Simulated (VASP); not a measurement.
All values below come from PBE GGA with D3 dispersion (zero damping), VASP's PBE PAW potentials (set 64) (plane waves; VASP).

VASP input:

File POSCAR:
```
Yb
1
    0.0000000000     2.5949931738     2.5949931738
    2.5949931738     0.0000000000     2.5949931738
    2.5949931738     2.5949931738     0.0000000000
Yb
1
Direct
  0.0000000000   0.0000000000   0.0000000000
```

### INCAR
```
SYSTEM = Yb
PREC = Accurate
ENCUT = 520
EDIFF = 1E-7
NELM = 100
ALGO = Normal
LREAL = .FALSE.
LASPH = .TRUE.
ISMEAR = 0
SIGMA = 0.05
GGA = PE
IVDW = 11
LMAXMIX = 6
LWAVE = .FALSE.
LCHARG = .FALSE.
ISIF = 2
```

KPOINTS:
```
K-points
0
Gamma
  9 9 9
```

POTCAR, in this order: Yb_2 (PBE.64 set). Program: vasp_std.

The run wrote:

OSZICAR:
```
       N       E                     dE             d eps       ncg     rms          rms(c)
DAV:   1     0.290501345645E+01    0.29050E+01   -0.44450E+03   592   0.882E+02
DAV:   2    -0.138226073147E+01   -0.42873E+01   -0.42054E+01   640   0.504E+01
DAV:   3    -0.140886392565E+01   -0.26603E-01   -0.26602E-01   792   0.476E+00
DAV:   4    -0.140889363904E+01   -0.29713E-04   -0.29714E-04   728   0.134E-01
DAV:   5    -0.140889374829E+01   -0.10925E-06   -0.10911E-06   808   0.553E-03    0.896E+00
DAV:   6    -0.141815993939E+01   -0.92662E-02   -0.10156E-03   672   0.291E-01    0.537E+00
DAV:   7    -0.142382787443E+01   -0.56679E-02   -0.21533E-03   688   0.445E-01    0.420E-02
DAV:   8    -0.142382231119E+01    0.55632E-05   -0.32714E-05   608   0.578E-02    0.176E-02
DAV:   9    -0.142382241655E+01   -0.10536E-06   -0.62994E-06   744   0.246E-02    0.278E-03
DAV:  10    -0.142382186955E+01    0.54700E-06   -0.12945E-06   592   0.921E-03    0.274E-03
DAV:  11    -0.142382193727E+01   -0.67721E-07   -0.78414E-08   456   0.249E-03
   1 F= -.17075944E+01 E0= -.17075841E+01  d E =-.206056E-04
```

### OUTCAR
```
------------------------ aborting loop because EDIFF is reached ----------------------------------------
 Edisp (eV)   -0.28377
  FORCE on cell =-STRESS in cart. coord.  units (eV):
  Direction    XX          YY          ZZ          XY          YZ          ZX
  --------------------------------------------------------------------------------------
  Total       0.28954     0.28954     0.28954    -0.00000     0.00000    -0.00000
  in kB      13.27312    13.27312    13.27312    -0.00000     0.00000    -0.00000
  external pressure =       13.27 kB  Pullay stress =        0.00 kB
  volume of cell :       34.95
      direct lattice vectors                 reciprocal lattice vectors
     0.000000000  2.594993174  2.594993174    -0.192678734  0.192678734  0.192678734
     2.594993174  0.000000000  2.594993174     0.192678734 -0.192678734  0.192678734
     2.594993174  2.594993174  0.000000000     0.192678734  0.192678734 -0.192678734
 POSITION                                       TOTAL-FORCE (eV/Angst)
 -----------------------------------------------------------------------------------
      0.00000      0.00000      0.00000         0.000000      0.000000     -0.000000
 -----------------------------------------------------------------------------------
    total drift:                               -0.000000     -0.000000     -0.000000
  FREE ENERGIE OF THE ION-ELECTRON SYSTEM (eV)
  ---------------------------------------------------
  free  energy   TOTEN  =        -1.7075944352 eV

  energy  without entropy=       -1.7075738296  energy(sigma->0) =       -1.70758413
```
(Selected blocks of OUTCAR.)

The 4f electrons are frozen in the core of the lanthanide potential, so the 4f levels are missing from the bands. In divalent Yb this shell is full and carries no magnetic moment.

The crystal is elemental Yb in the fcc structure. This cell is one point of a volume scan, at 0.94 of the reference volume.
